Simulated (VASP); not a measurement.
# Mesh, vacuum, cutoff and functional for V(111), part 3 of 6

How far does the level below the vacuum of V(111) depend on the numerical settings, and how far on the functional?

VASP 6.6.1, plane waves and PAW; the level of theory is named at each step.

Still holding for the runs below: The magnetic state follows from one typed start and may not be the lowest.

So far, highest filled level below the vacuum (eV): step 2 (the base run) 3.74; step 3 (another mesh, mesh points along a 3, k-mesh 3×3×1) 3.75.

### Step 7. Another vacuum, vacuum width 5

Level of this step: PBE, spin-polarised from a ferromagnetic start; plane waves and PAW (V) (VASP).

Too little vacuum lets the faces of neighbouring images overlap, and too much only costs plane waves.

File INCAR:

```
SYSTEM = V
PREC = Normal
ENCUT = 350
EDIFF = 1E-06
NELM = 120
ISMEAR = 1
SIGMA = 0.1
LREAL = .FALSE.
ALGO = Normal
GGA = PE
NBANDS = 44
ISPIN = 2
MAGMOM = 2 2 2 2 2 2 2 2 2 2 2
LMAXMIX = 4
LORBIT = 11
LWAVE = .FALSE.
LCHARG = .FALSE.
KPAR = 4
IDIPOL = 3
LDIPOL = .TRUE.
DIPOL = 0.5 0.5 0.5
LVHAR = .TRUE.
LVACPOTAV = .TRUE.
```

File POSCAR:

```
V
1.0
    4.2709249584      0.0000000000      0.0000000000
    2.1354624792      3.6987295116      0.0000000000
    0.0000000000      0.0000000000     13.7179890648
V
11
Direct
    0.6666666667      0.6666666667      0.1822424546
    0.0000000000      0.0000000000      0.2457939637
    0.3333333333      0.3333333333      0.3093454728
    0.6666666667      0.6666666667      0.3728969819
    0.0000000000      0.0000000000      0.4364484909
    0.3333333333      0.3333333333      0.5000000000
    0.6666666667      0.6666666667      0.5635515091
    0.0000000000      0.0000000000      0.6271030181
    0.3333333333      0.3333333333      0.6906545272
    0.6666666667      0.6666666667      0.7542060363
    0.0000000000      0.0000000000      0.8177575454
```

File KPOINTS:

```
Automatic mesh
0
Gamma
9 9 1
0 0 0
```

Potentials, in the order of the species: V (PBE family, release 64).

Command:

```
$ mpirun -np 4 vasp_std
```

The log of the run:

```text
[... set-up lines as in an earlier step ...]
 entering main loop
       N       E                     dE             d eps       ncg     rms          rms(c)
DAV:   1     0.322818311458E+03    0.32282E+03   -0.14284E+04  2112   0.978E+02
DAV:   2    -0.542417841410E+02   -0.37706E+03   -0.35284E+03  2112   0.261E+02
DAV:   3    -0.105328184761E+03   -0.51086E+02   -0.46087E+02  3496   0.114E+02
DAV:   4    -0.109170388527E+03   -0.38422E+01   -0.36814E+01  3448   0.408E+01
DAV:   5    -0.109304257332E+03   -0.13387E+00   -0.13092E+00  3504   0.628E+00    0.392E+01
DAV:   6    -0.203663795566E+03   -0.94360E+02   -0.87405E+02  4224   0.147E+02    0.123E+02
DAV:   7    -0.839141250341E+02    0.11975E+03   -0.38015E+02  3784   0.136E+02    0.264E+01
DAV:   8    -0.109226415675E+03   -0.25312E+02   -0.31580E+02  4136   0.131E+02    0.374E+01
DAV:   9    -0.982236135769E+02    0.11003E+02   -0.11227E+02  3872   0.989E+01    0.259E+01
DAV:  10    -0.924639772035E+02    0.57596E+01   -0.23820E+01  3612   0.397E+01    0.145E+01
DAV:  11    -0.917033995105E+02    0.76058E+00   -0.55846E+00  3600   0.195E+01    0.112E+01
DAV:  12    -0.915546569819E+02    0.14874E+00   -0.34629E+00  3792   0.162E+01    0.927E+00
DAV:  13    -0.923502453707E+02   -0.79559E+00   -0.41560E+00  3552   0.155E+01    0.879E+00
DAV:  14    -0.923470967488E+02    0.31486E-02   -0.20886E+00  3504   0.114E+01    0.703E+00
DAV:  15    -0.924213816207E+02   -0.74285E-01   -0.64920E-01  3636   0.642E+00    0.462E+00
DAV:  16    -0.928133038682E+02   -0.39192E+00   -0.19560E+00  3560   0.997E+00    0.506E+00
DAV:  17    -0.927264126288E+02    0.86891E-01   -0.17302E+00  3584   0.997E+00    0.247E+00
DAV:  18    -0.927052572280E+02    0.21155E-01   -0.19241E-01  3196   0.316E+00    0.175E+00
DAV:  19    -0.927196538845E+02   -0.14397E-01   -0.12873E-01  3440   0.283E+00    0.852E-01
DAV:  20    -0.927594417924E+02   -0.39788E-01   -0.63568E-02  2820   0.125E+00    0.679E-01
DAV:  21    -0.927799703756E+02   -0.20529E-01   -0.60401E-02  3336   0.121E+00    0.465E-01
DAV:  22    -0.927868169652E+02   -0.68466E-02   -0.13676E-02  3080   0.669E-01    0.324E-01
DAV:  23    -0.927902850939E+02   -0.34681E-02   -0.11757E-02  3304   0.476E-01    0.246E-01
DAV:  24    -0.927914526972E+02   -0.11676E-02   -0.51249E-03  3584   0.338E-01    0.180E-01
DAV:  25    -0.927918523765E+02   -0.39968E-03   -0.13608E-03  3472   0.189E-01    0.148E-01
DAV:  26    -0.927918767129E+02   -0.24336E-04   -0.31355E-04  3488   0.131E-01    0.110E-01
DAV:  27    -0.927919736637E+02   -0.96951E-04   -0.39506E-04  3880   0.117E-01    0.851E-02
DAV:  28    -0.927919953910E+02   -0.21727E-04   -0.79361E-05  3076   0.596E-02    0.672E-02
DAV:  29    -0.927920136135E+02   -0.18223E-04   -0.54075E-05  3416   0.313E-02    0.523E-02
DAV:  30    -0.927920181376E+02   -0.45241E-05   -0.20734E-05  3416   0.226E-02    0.402E-02
DAV:  31    -0.927920186632E+02   -0.52562E-06   -0.99896E-06  3224   0.162E-02
 -----------------------------------------------------------------------------
|                                                                             |
|           W    W    AA    RRRRR   N    N  II  N    N   GGGG   !!!           |
|           W    W   A  A   R    R  NN   N  II  NN   N  G    G  !!!           |
|           W    W  A    A  R    R  N N  N  II  N N  N  G       !!!           |
|           W WW W  AAAAAA  RRRRR   N  N N  II  N  N N  G  GGG   !            |
|           WW  WW  A    A  R   R   N   NN  II  N   NN  G    G                |
|           W    W  A    A  R    R  N    N  II  N    N   GGGG   !!!           |
|                                                                             |
|     The minimum charge density times volume of the cell along the axis      |
|     of the dipole correction is larger 1E-1, which could mean that your     |
|     workfunction is not accurate as there is no field free region in        |
|     your cell. Please consider either increasing the size of your cell      |
|     along the dipole correction (vacuum dimension) or perhaps               |
|     increasing the precision of your calculation.                           |
|                                                                             |
 -----------------------------------------------------------------------------

 [... a notice as in an earlier step ...]

   1 F= -.92792019E+02 E0= -.92791023E+02  d E =-.298769E-02  mag=     3.9265
 -----------------------------------------------------------------------------
|                                                                             |
|           W    W    AA    RRRRR   N    N  II  N    N   GGGG   !!!           |
|           W    W   A  A   R    R  NN   N  II  NN   N  G    G  !!!           |
|           W    W  A    A  R    R  N N  N  II  N N  N  G       !!!           |
|           W WW W  AAAAAA  RRRRR   N  N N  II  N  N N  G  GGG   !            |
|           WW  WW  A    A  R   R   N   NN  II  N   NN  G    G                |
|           W    W  A    A  R    R  N    N  II  N    N   GGGG   !!!           |
|                                                                             |
|     The minimum charge density times volume of the cell along the axis      |
|     of the dipole correction is larger 1E-1, which could mean that your     |
|     workfunction is not accurate as there is no field free region in        |
|     your cell. Please consider either increasing the size of your cell      |
|     along the dipole correction (vacuum dimension) or perhaps               |
|     increasing the precision of your calculation.                           |
|                                                                             |
 -----------------------------------------------------------------------------

 [... a notice as in an earlier step ...]
```

Run time: 61 s. Hardware: 4 MPI ranks of AMD EPYC 7R13 (Zen 3), shared host; peak memory 0.9 GiB; 4 min of CPU time.

OUTCAR, selected parts (step 7):

```text
   ENCUT  =  350.0 eV  25.72 Ry    5.07 a.u.   6.51  6.51 20.93*2*pi/ulx,y,z

   NELECT =      55.0000    total number of electrons

 dipolmoment           0.000000      0.000000      0.000002 electrons x Angstroem

 E-fermi :   3.2816

 spin component 1
 k-point     1 :       0.0000    0.0000    0.0000
  band No.  band energies     occupation
    ...
     26       2.5252      1.00000
     27       2.7486      1.00000
     28       2.8486      1.00000
     29       3.0584      1.00351
     30       3.0584      1.00351
     31       3.4696     -0.01155
     32       3.4696     -0.01155
     33       3.5751     -0.00013
     34       4.0409     -0.00000
     35       4.2971     -0.00000
    ...

 k-point     2 :       0.1111   -0.0000    0.0000
  band No.  band energies     occupation
    ...
     26       2.6722      1.00000
     27       2.8072      1.00000
     28       2.9460      1.00001
     29       3.0588      1.00357
     30       3.1501      1.03434
     31       3.4593     -0.01535
     32       3.4646     -0.01331
     33       3.6904     -0.00000
     34       4.0405     -0.00000
     35       4.2946     -0.00000
    ...

  Total      -11.1768100    -11.1768100    -11.3685049     -0.0000000      0.0000000     -0.0000000
  in kB      -82.6348957    -82.6348957    -84.0521775     -0.0000000      0.0000000     -0.0000000
  external PRESSURE =     -83.1073229 kB  Pullay stress =       0.0000000 kB

 POSITION                                       TOTAL-FORCE (eV/Angst)
 -----------------------------------------------------------------------------------
      4.27092      2.46582      2.50000         0.000000      0.000000      0.761380
      0.00000      0.00000      3.37180         0.000000      0.000000      0.889611
      2.13546      1.23291      4.24360        -0.000000     -0.000000     -0.374414
      4.27092      2.46582      5.11540         0.000000      0.000000     -0.332209
      0.00000      0.00000      5.98720         0.000000      0.000000     -0.248800
      2.13546      1.23291      6.85899        -0.000000     -0.000000     -0.000000
      4.27092      2.46582      7.73079        -0.000000     -0.000000      0.248800
      0.00000      0.00000      8.60259        -0.000000     -0.000000      0.332209
      2.13546      1.23291      9.47439         0.000000      0.000000      0.374414
      4.27092      2.46582     10.34619        -0.000000     -0.000000     -0.889611
      0.00000      0.00000     11.21799        -0.000000     -0.000000     -0.761380
 -----------------------------------------------------------------------------------
    total drift:                               -0.000001     -0.000001      0.000105

  FREE ENERGIE OF THE ION-ELECTRON SYSTEM (eV)
  ---------------------------------------------------
  free  energy   TOTEN  =       -92.7920186632 eV

  energy  without entropy=      -92.7890309736  energy(sigma->0) =      -92.79102277

 magnetization (x)
# of ion       s       p       d       tot
------------------------------------------
    1        0.045   0.043   2.064   2.152
    2        0.007   0.048  -0.016   0.039
    3       -0.023  -0.046  -0.602  -0.671
    4        0.004   0.014   0.217   0.235
    5        0.005   0.011   0.065   0.081
    6       -0.003  -0.006  -0.082  -0.091
    7        0.005   0.011   0.065   0.081
    8        0.004   0.014   0.217   0.235
    9       -0.023  -0.046  -0.602  -0.671
   10        0.007   0.048  -0.016   0.039
   11        0.045   0.043   2.064   2.152
--------------------------------------------------
tot          0.073   0.135   3.372   3.580

[... 3 parts as in an earlier step ...]

[... 18 further parts left out ...]
```

This step gave:

* electronic cycles: 31
* free energy (TOTEN): -92.7920 eV
* energy at zero smearing: -92.7910 eV
* Fermi energy: 3.282 eV
* moment of the cell, from the last line of the log: 3.926 μB
* dipole moment: 0, 0, 2.00e-6 e·Å

Spin moment in the PAW sphere by atom:

| atom | spin moment in the PAW sphere (μB) |
| --- | --- |
| V1 | 2.15 |
| V2 | 0.04 |
| V3 | -0.67 |
| V4 | 0.23 |
| V5 | 0.08 |
| V6 | -0.09 |
| V7 | 0.08 |
| V8 | 0.23 |
| V9 | -0.67 |
| V10 | 0.04 |
| V11 | 2.15 |

Force by atom:

| atom | x (eV/Å) | y (eV/Å) | z (eV/Å) | size |
| --- | --- | --- | --- | --- |
| V1 | 0.000 | 0.000 | 0.761 | 0.761 |
| V2 | 0.000 | 0.000 | 0.890 | 0.890 |
| V3 | 0.000 | 0.000 | -0.374 | 0.374 |
| V4 | 0.000 | 0.000 | -0.332 | 0.332 |
| V5 | 0.000 | 0.000 | -0.249 | 0.249 |
| V6 | 0.000 | 0.000 | 0.000 | 0.000 |
| V7 | 0.000 | 0.000 | 0.249 | 0.249 |
| V8 | 0.000 | 0.000 | 0.332 | 0.332 |
| V9 | 0.000 | 0.000 | 0.374 | 0.374 |
| V10 | 0.000 | 0.000 | -0.890 | 0.890 |
| V11 | 0.000 | 0.000 | -0.761 | 0.761 |

The program found no flat vacuum in this gap and printed no vacuum level, so no level below the vacuum can be given.

### Step 8. Another vacuum, vacuum width 8

INCAR is that of step 7.

File POSCAR:

```
V
1.0
    4.2709249584      0.0000000000      0.0000000000
    2.1354624792      3.6987295116      0.0000000000
    0.0000000000      0.0000000000     16.7179890648
V
11
Direct
    0.6666666667      0.6666666667      0.2392632262
    0.0000000000      0.0000000000      0.2914105810
    0.3333333333      0.3333333333      0.3435579357
    0.6666666667      0.6666666667      0.3957052905
    0.0000000000      0.0000000000      0.4478526452
    0.3333333333      0.3333333333      0.5000000000
    0.6666666667      0.6666666667      0.5521473548
    0.0000000000      0.0000000000      0.6042947095
    0.3333333333      0.3333333333      0.6564420643
    0.6666666667      0.6666666667      0.7085894190
    0.0000000000      0.0000000000      0.7607367738
```

KPOINTS is that of step 7.

Command:

```
$ mpirun -np 4 vasp_std
```

The log of the run:

```text
[... set-up lines as in an earlier step ...]
 entering main loop
       N       E                     dE             d eps       ncg     rms          rms(c)
DAV:   1     0.335867025603E+03    0.33587E+03   -0.14527E+04  2112   0.938E+02
DAV:   2    -0.525573830516E+02   -0.38842E+03   -0.36183E+03  2112   0.254E+02
DAV:   3    -0.105113551952E+03   -0.52556E+02   -0.47707E+02  3444   0.112E+02
DAV:   4    -0.109224284444E+03   -0.41107E+01   -0.39460E+01  3408   0.412E+01
[...]
DAV:  36    -0.926701265609E+02   -0.15016E-05   -0.52207E-06  2120   0.117E-02    0.764E-03
DAV:  37    -0.926701247508E+02    0.18101E-05   -0.35003E-06  2056   0.869E-03    0.500E-03
DAV:  38    -0.926701248424E+02   -0.91622E-07   -0.48627E-07  1872   0.385E-03
 [... a notice as in an earlier step ...]

   1 F= -.92670125E+02 E0= -.92670161E+02  d E =0.109631E-03  mag=     4.1434
 [... a notice as in an earlier step ...]
```

Elapsed: 81 s, on 4 MPI ranks; peak memory 1 GiB.

From OUTCAR (step 8):

```text
  Total      -11.0689418    -11.0689418    -10.9996430      0.0000000     -0.0000000      0.0000000
  in kB      -67.1518740    -67.1518740    -66.7314596      0.0000000     -0.0000000      0.0000000
  external PRESSURE =     -67.0117358 kB  Pullay stress =       0.0000000 kB

 POSITION                                       TOTAL-FORCE (eV/Angst)
 -----------------------------------------------------------------------------------
      4.27092      2.46582      4.00000         0.000000      0.000000      0.959061
      0.00000      0.00000      4.87180        -0.000000      0.000000      0.920911
      2.13546      1.23291      5.74360        -0.000000      0.000000     -0.391641
      4.27092      2.46582      6.61540        -0.000000      0.000000     -0.385409
      0.00000      0.00000      7.48720        -0.000000     -0.000000     -0.252913
      2.13546      1.23291      8.35899        -0.000000     -0.000000     -0.000000
      4.27092      2.46582      9.23079         0.000000      0.000000      0.252913
      0.00000      0.00000     10.10259         0.000000     -0.000000      0.385409
      2.13546      1.23291     10.97439         0.000000     -0.000000      0.391641
      4.27092      2.46582     11.84619         0.000000     -0.000000     -0.920911
      0.00000      0.00000     12.71799        -0.000000     -0.000000     -0.959061
 -----------------------------------------------------------------------------------
    total drift:                               -0.000001     -0.000001      0.000331

  FREE ENERGIE OF THE ION-ELECTRON SYSTEM (eV)
  ---------------------------------------------------
  free  energy   TOTEN  =       -92.6701248424 eV

  energy  without entropy=      -92.6702344737  energy(sigma->0) =      -92.67016139

 magnetization (x)
# of ion       s       p       d       tot
------------------------------------------
    1        0.046   0.048   2.076   2.170
    2        0.008   0.048   0.051   0.107
    3       -0.023  -0.047  -0.618  -0.688
    4        0.004   0.013   0.228   0.245
    5        0.005   0.010   0.062   0.077
    6       -0.003  -0.006  -0.062  -0.072
    7        0.005   0.010   0.062   0.077
    8        0.004   0.013   0.228   0.245
    9       -0.023  -0.047  -0.618  -0.688
   10        0.008   0.048   0.051   0.107
   11        0.046   0.048   2.076   2.170
--------------------------------------------------
tot          0.077   0.139   3.535   3.751

[... 1 part as in an earlier step ...]

[... 2 further parts left out ...]
[key lines of the parts left out:]
E-fermi :   2.0464
```

The program found no flat vacuum in this gap and printed no vacuum level, so no level below the vacuum can be given.

### Step 9. Another vacuum, vacuum width 24

INCAR is that of step 8.

File POSCAR:

```
V
1.0
    4.2709249584      0.0000000000      0.0000000000
    2.1354624792      3.6987295116      0.0000000000
    0.0000000000      0.0000000000     32.7179890648
V
11
Direct
    0.6666666667      0.6666666667      0.3667707076
    0.0000000000      0.0000000000      0.3934165661
    0.3333333333      0.3333333333      0.4200624246
    0.6666666667      0.6666666667      0.4467082830
    0.0000000000      0.0000000000      0.4733541415
    0.3333333333      0.3333333333      0.5000000000
    0.6666666667      0.6666666667      0.5266458585
    0.0000000000      0.0000000000      0.5532917170
    0.3333333333      0.3333333333      0.5799375754
    0.6666666667      0.6666666667      0.6065834339
    0.0000000000      0.0000000000      0.6332292924
```

KPOINTS is that of step 8.

Command:

```
$ mpirun -np 4 vasp_std
```

The log of the run:

```text
[... set-up lines as in an earlier step ...]
 entering main loop
       N       E                     dE             d eps       ncg     rms          rms(c)
DAV:   1     0.372648467912E+03    0.37265E+03   -0.14174E+04  2112   0.791E+02
DAV:   2    -0.529902692923E+02   -0.42564E+03   -0.39595E+03  2112   0.242E+02
DAV:   3    -0.105171592904E+03   -0.52181E+02   -0.48007E+02  3384   0.101E+02
DAV:   4    -0.109211249763E+03   -0.40397E+01   -0.38832E+01  3264   0.403E+01
[...]
DAV:  56    -0.926671093766E+02   -0.15525E-05   -0.13941E-07  1548   0.161E-03    0.577E-04
DAV:  57    -0.926671105808E+02   -0.12042E-05   -0.15266E-07  1520   0.143E-03    0.247E-04
DAV:  58    -0.926671108941E+02   -0.31334E-06   -0.46404E-08  1404   0.122E-03
 [... a notice as in an earlier step ...]

   1 F= -.92667111E+02 E0= -.92667246E+02  d E =0.404534E-03  mag=     4.1559
```

It took 4.2 min on 4 MPI ranks; peak memory 1.7 GiB.

OUTCAR, selected parts (step 9):

```text
  Total      -11.0653006    -11.0653006    -10.9968555      0.0000000      0.0000000     -0.0000000
  in kB      -34.3014661    -34.3014661    -34.0892923      0.0000000      0.0000000     -0.0000000
  external PRESSURE =     -34.2307415 kB  Pullay stress =       0.0000000 kB

 POSITION                                       TOTAL-FORCE (eV/Angst)
 -----------------------------------------------------------------------------------
      4.27092      2.46582     12.00000         0.000000      0.000000      0.962195
      0.00000      0.00000     12.87180        -0.000000      0.000000      0.920930
      2.13546      1.23291     13.74360         0.000000     -0.000000     -0.393092
      4.27092      2.46582     14.61540        -0.000000     -0.000000     -0.387708
      0.00000      0.00000     15.48720         0.000000     -0.000000     -0.253618
      2.13546      1.23291     16.35899         0.000000      0.000000     -0.000000
      4.27092      2.46582     17.23079        -0.000000     -0.000000      0.253618
      0.00000      0.00000     18.10259         0.000000      0.000000      0.387708
      2.13546      1.23291     18.97439        -0.000000      0.000000      0.393092
      4.27092      2.46582     19.84619        -0.000000     -0.000000     -0.920930
      0.00000      0.00000     20.71799         0.000000     -0.000000     -0.962195
 -----------------------------------------------------------------------------------
    total drift:                               -0.000002     -0.000001      0.000128

  FREE ENERGIE OF THE ION-ELECTRON SYSTEM (eV)
  ---------------------------------------------------
  free  energy   TOTEN  =       -92.6671108941 eV

  energy  without entropy=      -92.6675154283  energy(sigma->0) =      -92.66724574

[... 2 parts as in an earlier step ...]

[... 2 further parts left out ...]
[key lines of the parts left out:]
E-fermi :  -0.7841
```

Against the base run its depth below the vacuum changes by +0.00 eV and the energy by -0.0 meV an atom.

### Step 10. Comparing the runs

Times are for 4 MPI ranks of AMD EPYC 7R13 (Zen 3), shared host. The series side by side:

| no. | vacuum width | electronic cycles | free energy (TOTEN) less the lowest (eV) | pressure (GPa) | moment of the cell, from the last line of the log (μB) | eigenvalues first band | time | memory (GiB) |
| --- | --- | --- | --- | --- | --- | --- | --- | --- |
| 1 | 5 | 31 | 0 | -8.311 | 3.926 | 19 | 61 s | 0.9 |
| 2 | 8 | 38 | 0.1219 | -6.701 | 4.143 | 20 | 81 s | 1.0 |
| 3 | 24 | 58 | 0.1249 | -3.423 | 4.156 | 20 | 4.2 min | 1.7 |

(Continued in part 4 of 6.)

[Lines on the potential files, build, host, timing and source positions are cut from VASP's logs without a mark.]

[Logs are printed without paths, hosts, clocks, repeated set-up lines and the standing remarks that a program may print on its own settings, such as how far it seeks lower states.]

[Hosts, paths, dates, database ids (printed as entryN), source tags and the programs' standing remarks are cut or masked in the printed files.]

[Runs that stopped without an error message from VASP are left out.]

[In band tables of VASP the shares of atoms and orbitals are scaled to a sum of 1 inside the atoms' spheres.]
